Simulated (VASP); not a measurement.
These are PBE GGA, VASP's PBE PAW potentials (set 64) (plane waves; VASP) values and carry that method's errors.

Input for VASP

**KPOINTS**
```
kpoints
0
gamma
 1 1 1
0 0 0
```

### POSCAR
```
C35Si35
1.0
  4.6409808260  -8.0384148411   0.0000000000
  4.6409808260   8.0384148411   0.0000000000
  0.0000000000   0.0000000000  10.1276834096
Si C
35 35
direct
  0.0000000000   0.0000000000   0.0000000000
  0.0031450000   0.0028720000   0.5045530000
  0.2255280000   0.1185710000   0.7472430000
  0.1064330000   0.2189810000   0.2511020000
  0.0000000000   0.3333330000   0.0000000000
  0.0016030000   0.3288380000   0.4994230000
  0.2163130000   0.4406920000   0.7455420000
  0.1111110000   0.5555560000   0.2501800000
  0.0000000000   0.6666670000   0.0000000000
  0.0000000000   0.6666670000   0.5000000000
  0.2222220000   0.7777780000   0.7501800000
  0.1111110000   0.8888890000   0.2501800000
  0.3333330000   0.0000000000   0.0000000000
  0.3320320000   0.9967790000   0.5046000000
  0.5555560000   0.1111110000   0.7501800000
  0.4471060000   0.2213900000   0.2530200000
  0.3333330000   0.3333330000   0.0000000000
  0.5553980000   0.4487540000   0.7526830000
  0.4437890000   0.5587400000   0.2527090000
  0.3333330000   0.6666670000   0.0000000000
  0.3338860000   0.6627280000   0.4963180000
  0.5555560000   0.7777780000   0.7501800000
  0.4444440000   0.8888890000   0.2501800000
  0.6666670000   0.0000000000   0.0000000000
  0.6666670000   0.0000000000   0.5000000000
  0.8888890000   0.1111110000   0.7501800000
  0.7777780000   0.2222220000   0.2501800000
  0.6666670000   0.3333330000   0.0000000000
  0.6624610000   0.3323210000   0.5017520000
  0.8888890000   0.4444440000   0.7501800000
  0.7777780000   0.5555560000   0.2501800000
  0.6666670000   0.6666670000   0.0000000000
  0.6631690000   0.6686300000   0.4957080000
  0.8888890000   0.7777780000   0.7501800000
  0.7777780000   0.8888890000   0.2501800000
  0.0000000000   0.0000000000   0.8121600000
  0.0000000000   0.0000000000   0.3121600000
  0.1111110000   0.2222220000   0.0632900000
  0.0000000000   0.3333330000   0.8121600000
  0.0000000000   0.3333330000   0.3121600000
  0.2193030000   0.4385540000   0.5596480000
  0.1111110000   0.5555560000   0.0632900000
  0.0000000000   0.6666670000   0.8121600000
  0.0000000000   0.6666670000   0.3121600000
  0.2222220000   0.7777780000   0.5632900000
  0.1111110000   0.8888890000   0.0632900000
  0.3333330000   0.0000000000   0.8121600000
  0.3333330000   0.0000000000   0.3121600000
  0.5555560000   0.1111110000   0.5632900000
  0.4444440000   0.2222220000   0.0632900000
  0.3344620000   0.3336480000   0.8087610000
  0.3342270000   0.3294280000   0.3148170000
  0.5546560000   0.4409730000   0.5601690000
  0.4444440000   0.5555560000   0.0632900000
  0.3333330000   0.6666670000   0.8121600000
  0.3333330000   0.6666670000   0.3121600000
  0.5555560000   0.7777780000   0.5632900000
  0.4444440000   0.8888890000   0.0632900000
  0.6666670000   0.0000000000   0.8121600000
  0.6666670000   0.0000000000   0.3121600000
  0.8888890000   0.1111110000   0.5632900000
  0.7777780000   0.2222220000   0.0632900000
  0.6666670000   0.3333330000   0.8121600000
  0.6666670000   0.3333330000   0.3121600000
  0.8888890000   0.4444440000   0.5632900000
  0.7777780000   0.5555560000   0.0632900000
  0.6666670000   0.6666670000   0.8121600000
  0.6666670000   0.6666670000   0.3121600000
  0.8888890000   0.7777780000   0.5632900000
  0.7777780000   0.8888890000   0.0632900000
```

### INCAR
```
! general
SYSTEM = C35Si35
PREC   = Normal
ENCUT  = 400   ! plane-wave cut-off (eV)
LREAL  = Auto   ! projection in real space or not
LASPH  = .TRUE.   ! aspherical one-centre terms
ISYM   = 0

! electronic loop
EDIFF  = 1E-5   ! SCF stop (eV)
NELM   = 100   ! most electronic steps
NELMIN = 4
ALGO   = Fast   ! Davidson, then RMM-DIIS

! smearing
ISMEAR = 0   ! Gaussian
SIGMA  = 0.05

! functional
GGA    = PE   ! PBE

! ions
IBRION = 2
NSW    = 60
ISIF   = 2   ! forces and stress, cell fixed
EDIFFG = -0.03   ! ionic stop

! output
LWAVE  = .TRUE.
LCHARG = .FALSE.
```

POTCAR, in this order: Si C (PBE.64 set). Program: vasp_gam.

Output of the run:

File OSZICAR:
```
...
RMM:   3    -0.512377334020E+03    0.78052E-02   -0.29029E-03   355   0.112E-01    0.129E-01
RMM:   4    -0.512377856602E+03   -0.52258E-03   -0.10111E-03   359   0.606E-02    0.209E-01
RMM:   5    -0.512377481827E+03    0.37477E-03   -0.35998E-04   354   0.329E-02    0.597E-02
RMM:   6    -0.512377474217E+03    0.76097E-05   -0.17686E-04   349   0.249E-02    0.316E-02
RMM:   7    -0.512377475027E+03   -0.80934E-06   -0.34606E-05   248   0.117E-02
   7 F= -.51237748E+03 E0= -.51235529E+03  d E =-.109221E+00
       N       E                     dE             d eps       ncg     rms          rms(c)
DAV:   1    -0.512420407913E+03   -0.42934E-01   -0.10439E+01   360   0.755E+00    0.136E+00
RMM:   2    -0.512598521724E+03   -0.17811E+00   -0.31437E-01   352   0.104E+00    0.235E+00
RMM:   3    -0.512437914969E+03    0.16061E+00   -0.59838E-02   354   0.478E-01    0.153E+00
RMM:   4    -0.512422408691E+03    0.15506E-01   -0.21830E-02   361   0.233E-01    0.970E-01
RMM:   5    -0.512487285825E+03   -0.64877E-01   -0.59172E-02   408   0.299E-01    0.379E+00
RMM:   6    -0.512425006890E+03    0.62279E-01   -0.53192E-02   400   0.299E-01    0.129E+00
RMM:   7    -0.512435766215E+03   -0.10759E-01   -0.48032E-03   356   0.176E-01    0.138E+00
RMM:   8    -0.512415031446E+03    0.20735E-01   -0.49813E-03   363   0.894E-02    0.298E-01
RMM:   9    -0.512416059217E+03   -0.10278E-02   -0.44421E-04   350   0.457E-02    0.331E-01
RMM:  10    -0.512415453668E+03    0.60555E-03   -0.54241E-04   342   0.291E-02    0.294E-02
RMM:  11    -0.512415569057E+03   -0.11539E-03   -0.61485E-05   277   0.189E-02    0.623E-02
RMM:  12    -0.512415555814E+03    0.13243E-04   -0.28913E-05   247   0.815E-03    0.288E-02
RMM:  13    -0.512415556551E+03   -0.73657E-06   -0.46347E-06   209   0.425E-03
   8 F= -.51241556E+03 E0= -.51239369E+03  d E =-.380815E-01
       N       E                     dE             d eps       ncg     rms          rms(c)
DAV:   1    -0.512415741526E+03   -0.18571E-03   -0.43687E-02   392   0.489E-01    0.832E-02
RMM:   2    -0.512417396979E+03   -0.16555E-02   -0.12333E-03   352   0.668E-02    0.557E-01
RMM:   3    -0.512415615610E+03    0.17814E-02   -0.35545E-04   352   0.390E-02    0.657E-02
RMM:   4    -0.512415744221E+03   -0.12861E-03   -0.11084E-04   313   0.219E-02    0.466E-02
RMM:   5    -0.512415723483E+03    0.20737E-04   -0.33537E-05   253   0.109E-02    0.135E-02
RMM:   6    -0.512415723189E+03    0.29436E-06   -0.17286E-05   215   0.754E-03
   9 F= -.51241572E+03 E0= -.51239366E+03  d E =-.382482E-01
       N       E                     dE             d eps       ncg     rms          rms(c)
DAV:   1    -0.512424868323E+03   -0.91448E-02   -0.20601E+00   376   0.354E+00    0.467E-01
RMM:   2    -0.512457494989E+03   -0.32627E-01   -0.47162E-02   353   0.481E-01    0.262E+00
RMM:   3    -0.512423066375E+03    0.34429E-01   -0.11764E-02   358   0.234E-01    0.273E-01
RMM:   4    -0.512425568469E+03   -0.25021E-02   -0.31891E-03   359   0.133E-01    0.131E-01
RMM:   5    -0.512425713712E+03   -0.14524E-03   -0.16588E-03   355   0.756E-02    0.141E-01
RMM:   6    -0.512425568455E+03    0.14526E-03   -0.37643E-04   377   0.362E-02    0.377E-02
RMM:   7    -0.512425552601E+03    0.15853E-04   -0.10935E-04   339   0.187E-02    0.171E-02
RMM:   8    -0.512425556962E+03   -0.43610E-05   -0.36855E-05   255   0.106E-02
  10 F= -.51242556E+03 E0= -.51240383E+03  d E =-.983377E-02
       N       E                     dE             d eps       ncg     rms          rms(c)
DAV:   1    -0.512425614098E+03   -0.61497E-04   -0.11514E-02   392   0.266E-01    0.361E-02
RMM:   2    -0.512425783412E+03   -0.16931E-03   -0.31902E-04   353   0.386E-02    0.163E-01
RMM:   3    -0.512425612915E+03    0.17050E-03   -0.67979E-05   313   0.175E-02    0.187E-02
RMM:   4    -0.512425618698E+03   -0.57831E-05   -0.19096E-05   216   0.912E-03
  11 F= -.51242562E+03 E0= -.51240388E+03  d E =-.989551E-02
       N       E                     dE             d eps       ncg     rms          rms(c)
DAV:   1    -0.512429309497E+03   -0.36966E-02   -0.49858E-01   376   0.176E+00    0.337E-01
RMM:   2    -0.512463020287E+03   -0.33711E-01   -0.19128E-02   353   0.255E-01    0.268E+00
RMM:   3    -0.512425906075E+03    0.37114E-01   -0.75847E-03   355   0.172E-01    0.284E-01
RMM:   4    -0.512429180685E+03   -0.32746E-02   -0.18727E-03   361   0.100E-01    0.156E-01
RMM:   5    -0.512429022242E+03    0.15844E-03   -0.51563E-04   355   0.460E-02    0.567E-02
RMM:   6    -0.512429012425E+03    0.98171E-05   -0.27300E-04   356   0.300E-02    0.278E-02
RMM:   7    -0.512429010454E+03    0.19717E-05   -0.38023E-05   250   0.127E-02
  12 F= -.51242901E+03 E0= -.51240749E+03  d E =-.339176E-02
       N       E                     dE             d eps       ncg     rms          rms(c)
DAV:   1    -0.512429071135E+03   -0.58710E-04   -0.10788E-02   408   0.259E-01    0.517E-02
RMM:   2    -0.512429803123E+03   -0.73199E-03   -0.49707E-04   353   0.394E-02    0.364E-01
RMM:   3    -0.512429011117E+03    0.79201E-03   -0.16815E-04   345   0.247E-02    0.341E-02
RMM:   4    -0.512429070177E+03   -0.59060E-04   -0.49580E-05   256   0.139E-02    0.248E-02
RMM:   5    -0.512429066245E+03    0.39318E-05   -0.13058E-05   214   0.661E-03
  13 F= -.51242907E+03 E0= -.51240760E+03  d E =-.344755E-02
       N       E                     dE             d eps       ncg     rms          rms(c)
DAV:   1    -0.512430709268E+03   -0.16391E-02   -0.34352E-01   368   0.148E+00    0.156E-01
RMM:   2    -0.512432299140E+03   -0.15899E-02   -0.60766E-03   353   0.181E-01    0.505E-01
RMM:   3    -0.512430954751E+03    0.13444E-02   -0.13900E-03   370   0.775E-02    0.124E-01
RMM:   4    -0.512431123072E+03   -0.16832E-03   -0.45999E-04   362   0.427E-02    0.151E-01
RMM:   5    -0.512430902012E+03    0.22106E-03   -0.17905E-04   347   0.245E-02    0.409E-02
RMM:   6    -0.512430898316E+03    0.36954E-05   -0.12419E-04   349   0.206E-02    0.141E-02
RMM:   7    -0.512430898202E+03    0.11446E-06   -0.14903E-05   218   0.857E-03
  14 F= -.51243090E+03 E0= -.51240946E+03  d E =-.183196E-02
       N       E                     dE             d eps       ncg     rms          rms(c)
DAV:   1    -0.512430906641E+03   -0.83251E-05   -0.23368E-03   416   0.122E-01    0.137E-02
RMM:   2    -0.512430922542E+03   -0.15901E-04   -0.49324E-05   285   0.160E-02    0.481E-02
RMM:   3    -0.512430908853E+03    0.13689E-04   -0.10502E-05   200   0.695E-03    0.103E-02
RMM:   4    -0.512430910383E+03   -0.15298E-05   -0.35948E-06   193   0.376E-03
  15 F= -.51243091E+03 E0= -.51240943E+03  d E =-.184414E-02
       N       E                     dE             d eps       ncg     rms          rms(c)
DAV:   1    -0.512431584946E+03   -0.67609E-03   -0.15917E-01   368   0.101E+00    0.179E-01
RMM:   2    -0.512438466499E+03   -0.68816E-02   -0.57684E-03   352   0.143E-01    0.920E-01
RMM:   3    -0.512431239369E+03    0.72271E-02   -0.17179E-03   356   0.784E-02    0.768E-02
RMM:   4    -0.512431613609E+03   -0.37424E-03   -0.46063E-04   357   0.419E-02    0.980E-02
RMM:   5    -0.512431553824E+03    0.59785E-04   -0.14772E-04   345   0.211E-02    0.435E-02
RMM:   6    -0.512431549580E+03    0.42440E-05   -0.51214E-05   299   0.140E-02
  16 F= -.51243155E+03 E0= -.51241025E+03  d E =-.639197E-03
       N       E                     dE             d eps       ncg     rms          rms(c)
DAV:   1    -0.512431555290E+03   -0.14661E-05   -0.28293E-03   392   0.135E-01    0.152E-02
RMM:   2    -0.512431574130E+03   -0.18840E-04   -0.50365E-05   292   0.166E-02    0.560E-02
RMM:   3    -0.512431555033E+03    0.19097E-04   -0.10745E-05   197   0.706E-03    0.940E-03
RMM:   4    -0.512431555335E+03   -0.30222E-06   -0.40050E-06   193   0.416E-03
  17 F= -.51243156E+03 E0= -.51241001E+03  d E =-.644952E-03
```

### OUTCAR
```
------------------------ aborting loop because EDIFF is reached ----------------------------------------
  FORCE on cell =-STRESS in cart. coord.  units (eV):
  Direction    XX          YY          ZZ          XY          YZ          ZX
  --------------------------------------------------------------------------------------
  Total        5.2576638     -1.6582740    -12.1465053      6.0173898     -0.3824794     -0.7567051
  in kB       11.1476441     -3.5159813    -25.7538182     12.7584650     -0.8109580     -1.6044158
  external PRESSURE =      -6.0407185 kB  Pullay stress =       0.0000000 kB
  volume of cell :      755.65
      direct lattice vectors                 reciprocal lattice vectors
     4.640980826 -8.038414841  0.000000000     0.107735847 -0.062201318  0.000000000
     4.640980826  8.038414841  0.000000000     0.107735847  0.062201318  0.000000000
     0.000000000  0.000000000 10.127683410     0.000000000  0.000000000  0.098739263
  FREE ENERGIE OF THE ION-ELECTRON SYSTEM (eV)
  ---------------------------------------------------
  free  energy   TOTEN  =      -512.4315553353 eV

  energy  without entropy=     -512.3884604169  energy(sigma->0) =     -512.41000788

 reached required accuracy - stopping structural energy minimisation
```
(Selected blocks of OUTCAR.)

CONTCAR:
```
C35Si35
   1.00000000000000
     4.6409808259999998   -8.0384148410999998    0.0000000000000000
     4.6409808259999998    8.0384148410999998    0.0000000000000000
     0.0000000000000000    0.0000000000000000   10.1276834095999995
  Si              C
    35    35
Direct
     0.0001845503619241    0.9999927952901728    0.0005638043997959
     0.0006674369422069    0.9983629791763012    0.5010851010670950
     0.2214349304980090    0.1099502197617834    0.7521582813175578
     0.1149234845873573    0.2240791933039464    0.2508817302901977
     0.9991606530125825    0.3322595557191234    0.0009352759288660
     0.0019665589313991    0.3312411657863352    0.4977866461114729
     0.2211743532669794    0.4452198455338254    0.7507653867987545
     0.1109026984772619    0.5546222305418745    0.2508633123556148
     0.9993864549227416    0.6655765981615037    0.0007198852137383
     0.9989919367998094    0.6647539013325627    0.4997905128775458
     0.2207127904680643    0.7752103756411979    0.7505803831767299
     0.1106109620024283    0.8879216772535977    0.2510440518429413
     0.3329528041183799    0.9999197341887026    0.0005058894509526
     0.3310110344717418    0.9980772306458860    0.5008601215657984
     0.5554385730928869    0.1112897178508828    0.7521991934563091
     0.4425171024336683    0.2240129228272864    0.2507853252128244
     0.3326968032025682    0.3321909463538212    0.0028706994809673
     0.5571831110577198    0.4453067213069938    0.7507659347235879
     0.4429206155182098    0.5524703764402704    0.2502554728728996
     0.3334929630246242    0.6669084746011643    0.0008276587361531
     0.3341116340820164    0.6658014431086396    0.4987662761517522
     0.5549487405877537    0.7768232184819893    0.7516362511431383
     0.4433501919963055    0.8885605271075937    0.2517105406887177
     0.6668512523110710    0.0005257154658593    0.0010984889421297
     0.6650263667944201    0.9967808773843788    0.4993182100619075
     0.8888508201445356    0.1112739063999576    0.7522383420334652
     0.7777033354546187    0.2220935327210775    0.2504576608590778
     0.6663146708299983    0.3322402059773766    0.0008934253919293
     0.6624550041063449    0.3312806548218881    0.4977695162018009
     0.8879913690976625    0.4429012453856334    0.7508787193107004
     0.7770664154803265    0.5546778959807462    0.2508630496411207
     0.6666666247199348    0.6669946354802191    0.0008515041593004
     0.6651132689866666    0.6659185849028767    0.4987938519840386
     0.8875795551496612    0.7752484262064412    0.7506302134470036
     0.7786647422754849    0.8887095939249607    0.2518165215788919
     0.0002012134769211    0.9987673434954399    0.8107538706905124
     0.0032549645499602    0.0012345501416885    0.3146241760480197
     0.1083064640650563    0.2201245673672253    0.0598570374859726
     0.9988496087599479    0.3321214490715390    0.8141097172051601
     0.9995313216707679    0.3320515683350217    0.3118225923906637
     0.2090310556648151    0.4572374235329348    0.5691429377836208
     0.1109015065975419    0.5549548072475788    0.0617220554577061
     0.9991199114128354    0.6651318692424540    0.8128474549435034
     0.9994226159994340    0.6655817541631622    0.3127784325181736
     0.2203976562553275    0.7787502238156389    0.5618811463272478
     0.1107012351829493    0.8882332898227026    0.0615404401962749
     0.3315302857550344    0.9987008723240873    0.8106141141060275
     0.3313260646928980    0.0011523882837908    0.3144926686174327
     0.5523043007619293    0.1106754745610107    0.5628387827987453
     0.4450169091401912    0.2200773187530021    0.0597649196614554
     0.3325705953339620    0.3320493390514328    0.8094801786047224
     0.3332897300430502    0.3332694686944070    0.2921114268911629
     0.5815692852897386    0.4573878293695347    0.5692097090911719
     0.4452657943128651    0.5572858473654353    0.0592625037595185
     0.3335449761436167    0.6672088058919352    0.8142253483509232
     0.3333366193335114    0.6669105192267255    0.3120171395793417
     0.5550530115066720    0.7768870558995461    0.5619829834420106
     0.4439919113497847    0.8899079192590688    0.0619856420171008
     0.6662797459504337    0.9995696577155900    0.8132803983091588
     0.6665360004209333    0.9997480678688641    0.3128419714350482
     0.8914851515468952    0.1106789999009948    0.5628914192014755
     0.7774656939055291    0.2217067623761785    0.0622564967019880
     0.6663532434273176    0.3321395965047709    0.8140815935236011
     0.6658383970019512    0.3320996022170344    0.3118102228394094
     0.8880202045213129    0.4428410746988977    0.5619278482330550
     0.7772573485424727    0.5549538632049272    0.0617034086010202
     0.6667568848394040    0.6672882663937115    0.8142392871485553
     0.6669836104280281    0.6670122101296276    0.3120783179114714
     0.8917902684272015    0.7789438116436276    0.5619138315938422
     0.7792056044823313    0.8900212773635361    0.0620606880601551
```

OUTCAR:
```
 val. band max:        8.4510512456   @ k =   0.0000   0.0000   0.0000

 cond. band min:       8.5029550178   @ k =   0.0000   0.0000   0.0000


 Fermi energy:         8.4770031317

 k-point     1 :       0.0000    0.0000    0.0000
  band No.  band energies     occupation
      1      -7.6338      2.00000
      2      -6.5168      2.00000
      3      -6.4287      2.00000
      4      -5.9199      2.00000
      5      -5.9182      2.00000
      6      -5.8617      2.00000
      7      -5.8156      2.00000
      8      -5.7493      2.00000
      9      -5.5041      2.00000
     10      -4.8557      2.00000
     11      -4.8440      2.00000
     12      -4.8343      2.00000
     13      -4.8211      2.00000
     14      -4.8152      2.00000
     15      -4.7758      2.00000
     16      -4.7682      2.00000
     17      -4.7523      2.00000
     18      -4.6657      2.00000
     19      -4.6187      2.00000
     20      -4.4510      2.00000
     21      -4.2022      2.00000
     22      -3.6985      2.00000
     23      -3.3101      2.00000
     24      -3.1326      2.00000
     25      -3.0509      2.00000
     26      -3.0468      2.00000
     27      -3.0437      2.00000
     28      -3.0237      2.00000
     29      -2.9910      2.00000
     30      -2.9112      2.00000
     31      -2.9094      2.00000
     32      -2.8545      2.00000
     33      -2.6815      2.00000
     34      -2.6707      2.00000
     35      -2.4901      2.00000
     36      -0.7410      2.00000
     37      -0.1071      2.00000
     38       0.0450      2.00000
     39       0.2491      2.00000
     40       0.3111      2.00000
     41       0.3337      2.00000
     42       0.3463      2.00000
     43       0.3604      2.00000
     44       0.4080      2.00000
     45       0.4460      2.00000
     46       0.5147      2.00000
     47       0.5189      2.00000
     48       0.6656      2.00000
     49       0.9763      2.00000
     50       1.1123      2.00000
     51       1.1428      2.00000
...
```

At this cut-off the stress carries a Pulay error, which pulls relaxed volumes low. The supercell is sampled at Γ alone, which is coarse: total energies, pressure and levels can be off, energies of defects by several tenths of an eV.

The cell is a supercell with a defect, built from SiC (4h): vac_Si-vac_C. The run is not spin-polarised, so no state with unpaired spins was tried.
